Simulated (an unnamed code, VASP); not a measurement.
# BaCaH2Br2: VASP beside the unnamed code

Aim: how closely do two programs agree when they are given the same cell, functional and k mesh? The cell is invented: As first built, before any earlier steps moved the atoms or strained the cell (in the runner's words): Ba for half of the Ca in the CaHBr structure of space group P4/nmm. It may not be a known or stable phase. The two relaxations start from unlike cells of this crystal (the structure described is the unnamed code's start), so only their ends are compared.

Calculated with the unnamed code; plane waves, with VASP 6.6.1 beside it; PBEsol.

## Step 1: Set-up

The structure is tetragonal, space group P4mm (No. 99). The conventional cell has a = 3.996 Å, b = 3.996 Å, c = 8.622 Å, α = 90.00°, β = 90.00°, γ = 90.00°. Ba has 4 H at 2.41 Å and 4 Br at 3.15 Å nearest. Nearest to Ca lie 4 H at 2.41 Å and 4 Br at 3.15 Å. Nearest to H lie 2 Ca at 2.41 Å and 2 Ba at 2.41 Å. Nearest to Br lie 4 Ca at 3.15 Å. Br has 4 Ba at 3.15 Å nearest. It derives from CaHBr. As first built, before any earlier steps moved the atoms or strained the cell (in the runner's words): Ba for half of the Ca in the CaHBr structure of space group P4/nmm. Farther neighbours and most contacts between anions are not listed.

## Step 2: VASP: relaxation of cell and atoms, PBEsol

The relaxed volume is the usual yardstick between codes: in a stiff, nearly cubic crystal its relative difference is about their pressure difference at one cell divided by the bulk modulus.

Lines of VASP's logs that name or quote its potential files are left out.

Contents of INCAR:

```
SYSTEM = BaCaH2Br2
PREC = Accurate
ENCUT = 500
EDIFF = 1E-07
NELM = 120
ISMEAR = 0
SIGMA = 0.03
LREAL = .FALSE.
ALGO = Normal
GGA = PS
NBANDS = 24
LORBIT = 11
LWAVE = .FALSE.
LCHARG = .FALSE.
ISIF = 3
IBRION = 2
NSW = 80
EDIFFG = -0.005
LASPH = .TRUE.
GGA_COMPAT = .FALSE.
NELMIN = 4
EFERMI = MIDGAP
KPAR = 2
```

Contents of POSCAR:

```
BaCaH2Br2
1.0
    4.2182328942      0.0000000000      0.0000000000
    0.0000000000      4.2182328942      0.0000000000
    0.0000000000      0.0000000000      7.1996877382
Ba Ca H Br
1 1 2 2
Direct
    0.0000000000      0.5000000000      0.1902720247
    0.5000000000      0.0000000000      0.8112541435
    0.5000000000      0.5000000000      0.9811493182
    0.0000000000      0.0000000000      0.9811493182
    0.0000000000      0.5000000000      0.6668943763
    0.5000000000      0.0000000000      0.3692809350
```

Contents of KPOINTS:

```
Automatic mesh
0
Gamma
6 6 4
0 0 0
```

The projector-augmented-wave data sets are Ba_sv, Ca_sv, H and Br (PBE family, release 64).

On the command line:

```bash
$ mpirun -np 2 vasp_std
```

Numbers of over 12 decimals in the logs are rounded to 6 here.

Output:

```text
[banner, memory and clock lines left out]
running    2 mpi-ranks, on    1 nodes
 distrk:  each k-point on    1 cores,    2 groups
 distr:  one band on    1 cores,    1 groups

 POSCAR found type information on POSCAR BaCaH Br
 POSCAR found :  4 types and       6 ions
|                                                                             |
|               ----> ADVICE to this user running VASP <----                  |
|                                                                             |
|     You enforced a specific xc type in the INCAR file but a different       |
|     [... a line on the potential file left out ...]
|     I HOPE YOU KNOW WHAT YOU ARE DOING!                                     |
|                                                                             |

 LDA part: xc-table for (Slater+PW92), standard interpolation
 POSCAR, INCAR and KPOINTS ok, starting setup
 FFT: planning ... GRIDC
 FFT: planning ... GRID_SOFT
 FFT: planning ... GRID
 WAVECAR not read
 entering main loop
       N       E                     dE             d eps       ncg     rms          rms(c)
DAV:   1     0.272945624880E+03    0.27295E+03   -0.15876E+04  1440   0.128E+03
DAV:   2    -0.328453564756E+01   -0.27623E+03   -0.27090E+03  1864   0.305E+02
DAV:   3    -0.232022418881E+02   -0.19918E+02   -0.19867E+02  2344   0.776E+01
DAV:   4    -0.238025484088E+02   -0.60031E+00   -0.59943E+00  2168   0.122E+01
DAV:   5    -0.238206387785E+02   -0.18090E-01   -0.18090E-01  2128   0.149E+00    0.776E+00
DAV:   6    -0.229358398574E+02    0.88480E+00   -0.10942E+00  1752   0.561E+00    0.419E+00
DAV:   7    -0.226940049938E+02    0.24183E+00   -0.17398E+00  1904   0.628E+00    0.105E+00
DAV:   8    -0.227054200174E+02   -0.11415E-01   -0.18385E-01  1752   0.216E+00    0.666E-01
DAV:   9    -0.227059044447E+02   -0.48443E-03   -0.11552E-02  2080   0.514E-01    0.327E-01
DAV:  10    -0.227064540556E+02   -0.54961E-03   -0.37989E-03  1792   0.339E-01    0.106E-01
DAV:  11    -0.227063919332E+02    0.62122E-04   -0.52550E-04  1888   0.116E-01    0.597E-02
DAV:  12    -0.227064198967E+02   -0.27963E-04   -0.22692E-04  1824   0.605E-02    0.261E-02
DAV:  13    -0.227064108648E+02    0.90319E-05   -0.69879E-05  1848   0.445E-02    0.876E-03
DAV:  14    -0.227064121620E+02   -0.12972E-05   -0.38068E-06  1880   0.122E-02    0.384E-03
DAV:  15    -0.227064122691E+02   -0.10707E-06   -0.26848E-07  1672   0.258E-03    0.221E-03
DAV:  16    -0.227064123142E+02   -0.45108E-07   -0.18030E-07  1360   0.207E-03
   1 F= -.22706412E+02 E0= -.22706412E+02  d E =-.227064E+02
 curvature:   0.00 expect dE= 0.000E+00 dE for cont linesearch  0.000E+00
 trial: gam= 0.00000 g(F)=  0.544E-06 g(S)=  0.204E-04 ort = 0.000E+00 (trialstep = 0.100E+01)
 search vector abs. value=  0.209E-04
 bond charge predicted
       N       E                     dE             d eps       ncg     rms          rms(c)
DAV:   1    -0.227064732177E+02   -0.60949E-04   -0.19529E-03  1576   0.283E-01    0.352E-02
DAV:   2    -0.227064414790E+02    0.31739E-04   -0.75365E-05  2104   0.553E-02    0.185E-02
DAV:   3    -0.227064296135E+02    0.11866E-04   -0.46651E-05  2120   0.404E-02    0.622E-03
DAV:   4    -0.227064291070E+02    0.50648E-06   -0.29159E-06  2208   0.858E-03    0.368E-03
DAV:   5    -0.227064285273E+02    0.57969E-06   -0.62638E-07  2152   0.427E-03    0.137E-03
DAV:   6    -0.227064283581E+02    0.16924E-06   -0.11283E-07  1408   0.188E-03    0.525E-04
DAV:   7    -0.227064282837E+02    0.74327E-07   -0.13572E-08  1048   0.796E-04
   2 F= -.22706428E+02 E0= -.22706428E+02  d E =-.159695E-04
 trial-energy change:   -0.000016  1 .order   -0.000016   -0.000021   -0.000012
 step:   2.2661(harm=  2.2661)  dis= 0.00021  next Energy=   -22.706436 (dE=-0.237E-04)
 reached required accuracy - stopping structural energy minimisation
```

Hardware: 2 MPI ranks of Intel Xeon Platinum 8488C (Sapphire Rapids), shared host.

From OUTCAR (step 2):

```text
ion  position               nearest neighbor table
   1  0.000  0.500  0.190-   3 2.59   4 2.59   4 2.59   3 2.59   6 3.25   6 3.25   6 3.25   6 3.25
                             5 3.43   5 3.77
   2  0.500  0.000  0.811-
   3  0.500  0.500  0.981-   1 2.59   1 2.59
   4  0.000  0.000  0.981-   1 2.59   1 2.59
   5  0.000  0.500  0.667-   1 3.43   1 3.77
   6  0.500  0.000  0.369-   1 3.25   1 3.25   1 3.25   1 3.25

  LATTYP: Found a simple tetragonal cell.
 ALAT       =     4.2182328942
 C/A-ratio  =     1.7068018573

 Subroutine GETGRP returns: Found  8 space group operations
 (whereof  4 operations were pure point group operations)

The static configuration has the point symmetry C_2v.
 The point group associated with its full space group is C_4v.

 Found     30 irreducible k-points:

   k-points           NKPTS =     30   k-points in BZ     NKDIM =     30   number of bands    NBANDS=     24

   dimension x,y,z NGX =    32 NGY =   32 NGZ =   54
   dimension x,y,z NGXF=    64 NGYF=   64 NGZF=  108

   ENCUT  =  500.0 eV  36.75 Ry    6.06 a.u.   7.69  7.69 13.13*2*pi/ulx,y,z

   NELECT =      36.0000    total number of electrons

 k-points in reciprocal lattice and weights: Automatic mesh
   0.00000000  0.00000000  0.00000000       0.007
   0.16666667  0.00000000  0.00000000       0.028
   0.33333333  0.00000000  0.00000000       0.028
   0.50000000  0.00000000  0.00000000       0.014
   0.16666667  0.16666667  0.00000000       0.028
   0.33333333  0.16666667  0.00000000       0.056
   0.50000000  0.16666667  0.00000000       0.028
   0.33333333  0.33333333  0.00000000       0.028
   0.50000000  0.33333333  0.00000000       0.028
[...]
0.50000000  0.33333333  0.50000000       0.028
   0.50000000  0.50000000  0.50000000       0.007

 average (electrostatic) potential at core
       1 -36.3778       2 -47.0501       3 -31.4383       4 -31.4383       5 -63.2083
       6 -63.4081

 E-fermi :   2.8092

 k-point     1 :       0.0000    0.0000    0.0000
  band No.  band energies     occupation
    ...
     14      -0.6598      2.00000
     15       0.1116      2.00000
     16       0.1116      2.00000
     17       0.2195      2.00000
     18       0.5912      2.00000
     19       4.7995      0.00000
     20       5.3162      0.00000
     21       5.9299      0.00000
     22       5.9299      0.00000
     23       6.5000      0.00000
    ...

 k-point     2 :       0.1667    0.0000    0.0000
  band No.  band energies     occupation
    ...
     14      -0.8155      2.00000
     15      -0.2139      2.00000
     16      -0.0155      2.00000
     17       0.6656      2.00000
     18       0.8043      2.00000
     19       5.0913      0.00000
     20       5.2925      0.00000
     21       5.5102      0.00000
     22       5.6976      0.00000
     23       6.6288      0.00000
    ...

 k-point     3 :       0.3333    0.0000    0.0000
  band No.  band energies     occupation
    ...
     14      -0.7788      2.00000
     15      -0.2889      2.00000
     16      -0.2732      2.00000
     17       0.7867      2.00000
     18       1.0340      2.00000
     19       5.1672      0.00000
     20       5.4962      0.00000
     21       5.5738      0.00000
     22       5.9072      0.00000
     23       6.6522      0.00000
    ...

  Total        0.0144732      0.0144732     -0.0261104      0.0000000      0.0000000      0.0000000
  in kB        0.1809361      0.1809361     -0.3264173      0.0000000      0.0000000      0.0000000
  external PRESSURE =       0.0118183 kB  Pullay stress =       0.0000000 kB

  energy-cutoff  :      500.00
  volume of cell :      128.16
      direct lattice vectors                 reciprocal lattice vectors
     4.219372123  0.000000000  0.000000000     0.237002087  0.000000000  0.000000000
     0.000000000  4.219372123  0.000000000     0.000000000  0.237002087  0.000000000
     0.000000000  0.000000000  7.198726507     0.000000000  0.000000000  0.138913459

 POSITION                                       TOTAL-FORCE (eV/Angst)
 -----------------------------------------------------------------------------------
      0.00000      2.10969      1.36968         0.000000      0.000000     -0.000401
      2.10969      0.00000      5.84005         0.000000      0.000000      0.000729
      2.10969      2.10969      7.06295         0.000000      0.000000     -0.001011
      0.00000      0.00000      7.06295         0.000000      0.000000     -0.001011
      0.00000      2.10969      4.80088         0.000000      0.000000      0.001909
      2.10969      0.00000      2.65840         0.000000      0.000000     -0.000215
 -----------------------------------------------------------------------------------
    total drift:                                0.000000      0.000000     -0.000260

  FREE ENERGIE OF THE ION-ELECTRON SYSTEM (eV)
  ---------------------------------------------------
  free  energy   TOTEN  =       -22.7064282837 eV

  energy  without entropy=      -22.7064282837  energy(sigma->0) =      -22.70642828

 reached required accuracy - stopping structural energy minimisation

 total charge
# of ion       s       p       d       tot
------------------------------------------
    1        2.007   5.603   0.327   7.938
    2        2.023   5.839   0.198   8.060
    3        0.518   0.001   0.000   0.519
    4        0.518   0.001   0.000   0.519
    5        1.599   3.262   0.008   4.869
    6        1.599   3.284   0.008   4.891
--------------------------------------------------
tot          8.263  17.991   0.542  26.796

[... 3 further parts left out ...]
```

CONTCAR:

```
BaCaH2Br2
   1.00000000000000
     4.2193721227026284    0.0000000000000000    0.0000000000000000
     0.0000000000000000    4.2193721227026284    0.0000000000000000
     0.0000000000000000    0.0000000000000000    7.1987265071601261
  Ba              Ca              H               Br
     1     1     2     2
Direct
     0.0000000000000000    0.5000000000000000    0.1902668390972631
     0.5000000000000000    0.0000000000000000    0.8112614343455041
     0.5000000000000000    0.5000000000000000    0.9811387846843370
     0.0000000000000000    0.0000000000000000    0.9811387846843370
     0.0000000000000000    0.5000000000000000    0.6669073521963569
     0.5000000000000000    0.0000000000000000    0.3692869208921955
```

Harder data sets than Ba_sv exist (the GW ones), and pressures, volumes and forces can shift noticeably with them.

(Part 1 of 2 ends here.)

[Lines on the potential files, build, host, timing and source positions are cut from VASP's logs without a mark.]

[Logs are printed without paths, hosts, clocks, repeated set-up lines and the standing remarks that a program may print on its own settings, such as how far it seeks lower states.]

[Hosts, paths, dates, database ids (printed as entryN), source tags and the programs' standing remarks are cut or masked in the printed files.]

[VASP runs that did not converge can be left out without a line of their own.]
